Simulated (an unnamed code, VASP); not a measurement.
# Cross-check of SnTeSe (1T-SnSeTe bilayer, like faces together) between VASP and the unnamed code

Wanted: the spread between two codes on one cell, functional and k mesh. The structure shown is the end of the unnamed-code relaxation below.

Main program and level: unnamed code; plane waves, with VASP 6.6.1 beside it; PBEsol with D3(BJ).

## 1. Set-up

The cell holds 6 atoms: 2 Te, 2 Sn and 2 Se. Cell: a = 3.899 Å, b = 3.899 Å, c = 47.441 Å, α = 90.0°, β = 90.0°, γ = 120.0°. Vacuum lies along c.

## 2. The unnamed code: relaxation, PBEsol with D3(BJ)

The unnamed code runs on its default PAW (the set named soft_2) files.

This run makes the geometry at which the two programs are then compared.

input.yaml reads:

```yaml
crystal:
  lattice:
    - [3.8272765, 0.0, 0.0]
    - [-1.91363825, 3.3145186763, 0.0]
    - [0.0, 0.0, 47.4411756452]
  atoms:
    - { symbol: Te, position: [0.6666666667, 0.3333333333, 0.4131432186] }
    - { symbol: Sn, position: [0.0, 0.0, 0.44401561] }
    - { symbol: Se, position: [0.3333333333, 0.6666666667, 0.4673279598] }
    - { symbol: Te, position: [0.0, 0.0, 0.5868567814] }
    - { symbol: Sn, position: [0.3333333333, 0.6666666667, 0.55598439] }
    - { symbol: Se, position: [0.6666666667, 0.3333333333, 0.5326720402] }
  periodic: [true, true, false]
kpoints:
  mp_grid: { grid: [12, 12, 1] }
hamiltonian:
  xc: pbesol
  dispersion: d3bj
scf:
  occupations: { method: fermi_dirac, width: 0.05 }
  convergence: { dr2_threshold: 1.0e-09 }
relax:
  f_tol: 0.004
  max_steps: 90
  cell: {}
output:
  write_potential: true
  write_density: true
  volumetric_format: npy
```

Launch:

```bash
$ dft run input.yaml --threads 8 --pin off --max-ram 12288MiB --backend cpu --events-out ev --progress --plain --runs-dir out
```

Numbers of over 12 decimals in the logs are rounded to 6 here.

The program printed:

```text
Warning: relax.cell: scf.convergence.dr2_threshold = 1e-9 eV is looser than the 1.80320706381e-10 eV advised for a relaxation that steers and ends on the stress (1e-10 eV for each atom of the cell: 6, times the square of relax.cell.stress_2d_tol = 0.05 N/m over 18.2 Å (the atoms' height at the walk's start and 5 Å past either face), 2.741e-2 GPa, over a crystal's default 0.05). What an SCF threshold leaves in a stress goes as its square root, and in the free energy as the threshold itself, and one threshold admits the most on a small cell: [figures from the program's tests cut] Set scf.convergence.dr2_threshold to 1.80320706381e-10 eV or tighter. [rest of the remark cut]
Engine: dft, aarch64-unknown-linux-gnu
Pseudopotentials: kind: paw
Pseudopotential: Te, paw, valence charge 16, recommended cutoff 420 eV (normal), Te.paw
Pseudopotential: Sn, paw, valence charge 14, recommended cutoff 420 eV (normal), Sn.paw
Pseudopotential: Se, paw, valence charge 16, recommended cutoff 420 eV (normal), Se.paw
Functional definition: PBEsol
  exchange = pbesol_x
  correlation = pbesol_c
Crystal: 6 atoms, lattice volume = 601.819 Å³
Basis set: ecut = 420 eV, 11727 PW (Γ), exchange–correlation on 54×54×640 points (8 copies of the dense FFT grid, shifted against one another)
Bands: 56, of which v1, the nominal top of the filled ones, is band 46 counted from 1 (45 counted from 0)
Symmetry: 6 space group operations
Space group: P3m1 (ITA 156), of the structure as read, at distance tolerance 8.4e-5 Å
k-points: 19 of 144 (time reversal used)
Non-local potential: Te, projectors of the file, l = 0: 2, l = 1: 2, l = 2: 2, l = 3: 2
Non-local potential: Sn, projectors of the file, l = 0: 2, l = 1: 2, l = 2: 2, l = 3: 2
Non-local potential: Se, projectors of the file, l = 0: 2, l = 1: 2, l = 2: 3, l = 3: 1
PAW form: soft (Blöchl's): semilocal exchange-correlation on the pseudo side does not see the compensation charge
PAW frozen core: Te, regenerated for the run's functional, and the local potential with it (the file was generated under x = pbe(κ = 0.804, μ = 0.219515), c = pbe(β = 0.066725))
PAW frozen core: Sn, regenerated for the run's functional, and the local potential with it (the file was generated under x = pbe(κ = 0.804, μ = 0.219515), c = pbe(β = 0.066725))
PAW frozen core: Se, regenerated for the run's functional, and the local potential with it (the file was generated under x = pbe(κ = 0.804, μ = 0.219515), c = pbe(β = 0.066725))
PAW one-centre angular grid: Te, 590 points (default); XC on 64 Gauss nodes
PAW one-centre angular grid: Sn, 590 points (default); XC on 64 Gauss nodes
PAW one-centre angular grid: Se, 590 points (default); XC on 64 Gauss nodes
Initial density: superposition of atomic densities (neutral atoms: chi_scale 0, normalization atom), corrected by the library's trained network
Initial wavefunctions: pseudopotential atomic-orbital guess
Functional: x = pbesol(κ = 0.804, μ = 0.123457), c = pbesol(β = 0.046)
SCF iter   1: F=—  HF=-36549.787794 eV  |F-HF|=—  |Δ(HF+E_count)|=         —  Δρ=2.01e-3  dr2=1.04e-1  ethr=1.77e-3  ⟨swp⟩=16.7  Hψ=7218  notcnv=0  defer=23
preconditioner: auto → Resta (q_TF=auto, 1.995 Å⁻¹)  ε∞=1.7  [insulator: Δε(μ)=0.456 eV  Ē_g=10.330 eV  σ=0.050 eV  W_gap=0.97  n_scr=84 (ndim 8)  ℏωp=8.6 eV  f_vac=0.743  D(μ)=0.04/eV (n_scr^D=0)  ε∞_Penn≈1.7  vacuum switching on, ρ_ref=7.7e-3 e/Å³]
SCF iter   2: F=—  HF=-36549.793176 eV  |F-HF|=—  |Δ(HF+E_count)|=   5.38e-3  Δρ=1.66e-3  dr2=2.00e-1  ethr=1.13e-4  ⟨swp⟩=5.1  Hψ=2391  notcnv=0  defer=65
SCF iter   3: F=—  HF=-36549.769531 eV  |F-HF|=—  |Δ(HF+E_count)|=   2.36e-2  Δρ=6.29e-4  dr2=5.45e-3  ethr=1.13e-4  ⟨swp⟩=3.9  Hψ=1415  notcnv=0  defer=65
SCF iter   4: F=—  HF=-36549.769769 eV  |F-HF|=—  |Δ(HF+E_count)|=   2.38e-4  Δρ=2.62e-4  dr2=6.52e-4  ethr=5.93e-6  ⟨swp⟩=3.8  Hψ=2258  notcnv=0  defer=65
SCF iter   5: F=—  HF=-36549.769684 eV  |F-HF|=—  |Δ(HF+E_count)|=   8.49e-5  Δρ=9.39e-5  dr2=3.93e-5  ethr=7.09e-7  ⟨swp⟩=2.5  Hψ=1589  notcnv=0  defer=65
SCF iter   6: F=—  HF=-36549.769713 eV  |F-HF|=—  |Δ(HF+E_count)|=   2.85e-5  Δρ=3.02e-5  dr2=2.50e-5  ethr=4.27e-8  ⟨swp⟩=3.8  Hψ=2535  notcnv=0  defer=65
SCF iter   7: F=—  HF=-36549.769714 eV  |F-HF|=—  |Δ(HF+E_count)|=   1.18e-6  Δρ=1.85e-5  dr2=2.06e-5  ethr=2.72e-8  ⟨swp⟩=2.5  Hψ=1394  notcnv=0  defer=65
[...]
SCF iter   2: F=—  HF=-36553.822671 eV  |F-HF|=—  |Δ(HF+E_count)|=   9.70e-3  Δρ=8.00e-6  dr2=2.59e-6  ethr=9.58e-9  ⟨swp⟩=4.5  Hψ=2936  notcnv=0  defer=6
SCF iter   3: F=—  HF=-36553.822699 eV  |F-HF|=—  |Δ(HF+E_count)|=   2.74e-5  Δρ=5.34e-6  dr2=6.80e-7  ethr=2.82e-9  ⟨swp⟩=3.7  Hψ=2380  notcnv=0  defer=6
SCF iter   4: F=—  HF=-36553.822717 eV  |F-HF|=—  |Δ(HF+E_count)|=   1.83e-5  Δρ=1.73e-6  dr2=4.78e-8  ethr=7.39e-10  ⟨swp⟩=2.3  Hψ=1722  notcnv=0  defer=6
SCF iter   5: F=—  HF=-36553.822717 eV  |F-HF|=—  |Δ(HF+E_count)|=   1.46e-7  Δρ=7.26e-7  dr2=5.15e-9  ethr=5.19e-11  ⟨swp⟩=3.1  Hψ=2036  notcnv=0  defer=7
SCF iter   6: F=-36553.822717 eV  HF=-36553.822717 eV  |F-HF|=2.41e-8  |Δ(HF+E_count)|=   1.69e-8  Δρ=1.82e-7  dr2=1.98e-10  ethr=1.09e-12  ⟨swp⟩=20.3  Hψ=8764  notcnv=0
SCF 9 converged in 6 iterations: F = -36553.822717 eV  dr2 = 1.98e-10
relax step   9: F+E_penalty+E_count = -36553.82271717 eV  Δ(F+E_penalty+E_count) = -1.501e-3 eV  max|allowed force component| = 8.751e-4 eV/Å  Δτ_max = 0.0000 Å  P = -0.028 N/m  Ω = 624.735 Å³  fix = [c, alpha, beta]  reactions: c -0.000 N/m  stress off target by 2.84e-2 N/m on what of the cell is left free  SCF on the basis re-selected at this cell (its energy is not comparable with the rows above)  (6 SCF iters)
basis re-selected at this cell: Δ(F+E_penalty+E_count) = -1.501e-3 eV, ΔP = -0.030 N/m vs the last step (what re-selecting the basis moved, of the pressure what is left beyond the Pulay correction that the steps carried, after the strain that the cell walked since its last selection, with what the two solves' SCF thresholds leave and, on support functions, any second-order correction that the steps lacked; it is no m [...]
WARN: The input density's exchange-correlation potential varies sharply where the density is thin. Do not read a vacuum level from v_tot or v_xc, or from such a field of the output density. On a cell that repeats whose density bears no net charge and no dipole along the vacuum's axis use v_es (v_loc + v_h of the components); under efield.dipole_correction with no amplitude use v_es + v_field, which holds any external [...]
SCF converged after 6 iterations
Free energy (F): -36553.822717 eV
Harris-Foulkes:  -36553.822717 eV  (|F-HF|=2.41e-8)
Internal energy: -36553.806216 eV  (E = F + TS)
E sigma→0 (E₀):  -36553.814466 eV
Entropy (-TS):   -0.016502 eV (-2.750 meV/atom)
Fermi energy:    -4.884865 eV
--- Per-component energies (eV) ---
  E_band       = -2738.132810
  E_kinetic    = 975.807798
  E_local      = -482706.652436  (includes V_loc(G=0)·N_el)
  E_nonlocal   = -1859.201073
  E_hartree    = 241247.358742
  E_xc         = -1210.835003
  E_vxc        = -597.478311  (∫ρ·V_xc dr)
  E_paw        = -21042.295941  (= ΣΔE_a)
  E_vpaw       = -1045.325031  (= ΣTr[D̂ρ^β])
  E_aug_tail   = -0.001585  (compensation charges beyond the density's cutoff)
  E_ewald      = 228040.542840
  E_disp       = -1.865769  (pairwise vdW)
  E_core_change = 3.336211  (= ΣΔE_core)
  E_smearing   = -0.016502  (= −TS)
  E_closure    = -0.000000  (closes the sum)
  Σ components = -36553.822717   (vs F -36553.822717, Δ=0.00e0)
--- Forces (eV/Å), atoms counted from 1 ---
  atom   1  Te    -0.00000000     0.00000000    -0.00039300
  atom   2  Sn     0.00000000     0.00000000     0.00087496
  atom   3  Se     0.00000000     0.00000000    -0.00023861
  atom   4  Te     0.00000000     0.00000000    -0.00038598
  atom   5  Sn    -0.00000000     0.00000000    -0.00021730
  atom   6  Se     0.00000000     0.00000000     0.00035883
  max |Σ_I F_I| component: 1.09e-6 eV/Å
--- 2D stress c σ (N/m, compression-positive) ---
       -0.028361      -0.000000       0.000000
        0.000000      -0.028361       0.000000
        0.000000       0.000000      -0.000000
  P = ½ c Tr σ = -0.0284 N/m
--- Band table (eV; the first three rows and the last of 19) ---
  k-point 0: bands = [... 42 lower, -4.8285, -4.8285, -4.7974, -4.7974, -4.4895, -3.0373, -2.2544, -2.0681, ... 6 higher]
  k-point 1: bands = [... 42 lower, -5.4164, -5.3879, -4.9087, -4.8406, -3.9071, -3.1589, -1.8506, -1.7950, ... 6 higher]
  k-point 2: bands = [... 42 lower, -6.4247, -5.5813, -5.1199, -4.9540, -3.7032, -3.3807, -1.9894, -1.5144, ... 6 higher]
  k-point 18: bands = [... 42 lower, -7.0134, -6.7079, -6.3994, -5.8499, -4.2373, -4.0753, -1.3824, -1.1077, ... 6 higher]
  the weakly bound empty levels are not read free of the cell's end (no_gap_told)
--- Relaxed structure (8 steps of the walk, 8 accepted, 1 SCFs on fresh bases) ---
  F+E_penalty+E_count = -36553.82271717 eV   max|allowed force component| = 8.751e-4 eV/Å   (the final SCF, on the basis selected at the relaxed cell)
  cell:  # Å, volume = 624.7346 Å³
    - [3.899462, 2.6714177261646376e-18, 0]
    - [-1.949731, 3.377034, 0]
    - [0, 0, 47.4411756452]
  atoms:
    - { symbol: Te, position: [0.666667, 0.333333, 0.403354] }
    - { symbol: Sn, position: [-1.0280245823381476e-18, 0, 0.441775] }
    - { symbol: Se, position: [0.333333, 0.666667, 0.474619] }
    - { symbol: Te, position: [4.565264196059101e-18, 0, 0.596809] }
    - { symbol: Sn, position: [0.333333, 0.666667, 0.558374] }
    - { symbol: Se, position: [0.666667, 0.333333, 0.525070] }
```

Elapsed: 2.2 min, on 8 threads of Arm Neoverse N1, shared host; peak memory 2.1 GiB.

## 3. VASP: single point, PBEsol with D3(BJ)

The same cell, functional, mesh and smearing now go to VASP, with its own data sets.

Lines of VASP's logs that name or quote its potential files are left out.

INCAR reads:

```
SYSTEM = SnTeSe
PREC = Accurate
ENCUT = 400
EDIFF = 1E-06
NELM = 120
ISMEAR = -1
SIGMA = 0.05
LREAL = .FALSE.
ALGO = Normal
GGA = PS
IVDW = 12
NBANDS = 32
LORBIT = 11
LWAVE = .FALSE.
LCHARG = .FALSE.
ISIF = 2
LDIPOL = .TRUE.
IDIPOL = 3
DIPOL = 0.5 0.5 0.5
LVHAR = .TRUE.
LASPH = .TRUE.
GGA_COMPAT = .FALSE.
NELMDL = -8
KPAR = 2
```

POSCAR reads:

```
SnTeSe
1.0
    3.8994624753      0.0000000000      0.0000000000
   -1.9497312376      3.3770335647      0.0000000000
    0.0000000000      0.0000000000     47.4411756452
Te Sn Se
2 2 2
Direct
    0.6666666667      0.3333333333      0.4033538252
    0.0000000000      0.0000000000      0.5968088036
    0.0000000000      0.0000000000      0.4417745735
    0.3333333333      0.6666666667      0.5583741214
    0.3333333333      0.6666666667      0.4746186198
    0.6666666667      0.3333333333      0.5250700564
```

KPOINTS reads:

```
Automatic mesh
0
Gamma
12 12 1
0 0 0
```

Potentials, in the order of the species: Te, Sn_d and Se (PBE family, release 64).

Launch:

```bash
$ mpirun -np 2 vasp_std
```

The program printed:

```text
[banner, memory and clock lines left out]
running    2 mpi-ranks, on    1 nodes
 distrk:  each k-point on    1 cores,    2 groups
 distr:  one band on    1 cores,    1 groups

 POSCAR found type information on POSCAR TeSnSe
 POSCAR found :  3 types and       6 ions
|                                                                             |
|               ----> ADVICE to this user running VASP <----                  |
|                                                                             |
|     You enforced a specific xc type in the INCAR file but a different       |
|     [... a line on the potential file left out ...]
|     I HOPE YOU KNOW WHAT YOU ARE DOING!                                     |
|                                                                             |

 LDA part: xc-table for (Slater+PW92), standard interpolation
 POSCAR, INCAR and KPOINTS ok, starting setup
 FFT: planning ... GRIDC
 FFT: planning ... GRID_SOFT
 FFT: planning ... GRID
 WAVECAR not read
 entering main loop
       N       E                     dE             d eps       ncg     rms          rms(c)
DAV:   1     0.355999943950E+03    0.35600E+03   -0.18980E+04  1584   0.105E+03
DAV:   2     0.175737204175E+02   -0.33843E+03   -0.33371E+03  1592   0.251E+02
DAV:   3    -0.229247975118E+02   -0.40499E+02   -0.39993E+02  1520   0.107E+02
DAV:   4    -0.244948678176E+02   -0.15701E+01   -0.15611E+01  1528   0.242E+01
DAV:   5    -0.245569080283E+02   -0.62040E-01   -0.62021E-01  1712   0.444E+00
DAV:   6    -0.245586337621E+02   -0.17257E-02   -0.17256E-02  1712   0.708E-01
DAV:   7    -0.245586957921E+02   -0.62030E-04   -0.62029E-04  1840   0.121E-01
DAV:   8    -0.245586975873E+02   -0.17952E-05   -0.17950E-05  1576   0.185E-02    0.932E+00
DAV:   9    -0.242600913936E+02    0.29861E+00   -0.56462E-01  1672   0.704E+00    0.553E+00
DAV:  10    -0.242744762324E+02   -0.14385E-01   -0.64613E-01  1544   0.458E+00    0.123E+00
DAV:  11    -0.245222007561E+02   -0.24772E+00   -0.44458E+00  1696   0.590E+00    0.148E+00
DAV:  12    -0.242156874032E+02    0.30651E+00   -0.16927E+00  1720   0.424E+00    0.378E-01
DAV:  13    -0.242131445069E+02    0.25429E-02   -0.71608E-02  1368   0.113E+00    0.360E-01
DAV:  14    -0.242139544954E+02   -0.80999E-03   -0.91744E-03  1480   0.400E-01    0.200E-01
[...]
DAV:  23    -0.242134406038E+02   -0.37004E-04   -0.17072E-06  1128   0.440E-03    0.677E-03
DAV:  24    -0.242134727863E+02   -0.32182E-04   -0.18012E-06  1064   0.428E-03    0.491E-03
DAV:  25    -0.242134978570E+02   -0.25071E-04   -0.19084E-06  1096   0.504E-03    0.215E-03
DAV:  26    -0.242135077805E+02   -0.99235E-05   -0.35935E-07   992   0.232E-03    0.111E-03
DAV:  27    -0.242135144119E+02   -0.66314E-05   -0.19643E-07   968   0.179E-03    0.619E-04
DAV:  28    -0.242135180038E+02   -0.35919E-05   -0.71278E-08   936   0.891E-04    0.494E-04
DAV:  29    -0.242135204912E+02   -0.24873E-05   -0.40437E-08   912   0.846E-04    0.860E-04
DAV:  30    -0.242135210260E+02   -0.53485E-06   -0.19142E-08   888   0.511E-04
   1 F= -.26079302E+02 E0= -.26070999E+02  d E =-.166044E-01
```

(Part 1 of 2 ends here.)

[Lines on the potential files, build, host, timing and source positions are cut from VASP's logs without a mark.]

[Logs are printed without paths, hosts, clocks, repeated set-up lines and the standing remarks that a program may print on its own settings, such as how far it seeks lower states.]

[Hosts, paths, dates, database ids (printed as entryN), source tags and the programs' standing remarks are cut or masked in the printed files.]

[VASP runs that did not converge can be left out without a line of their own.]
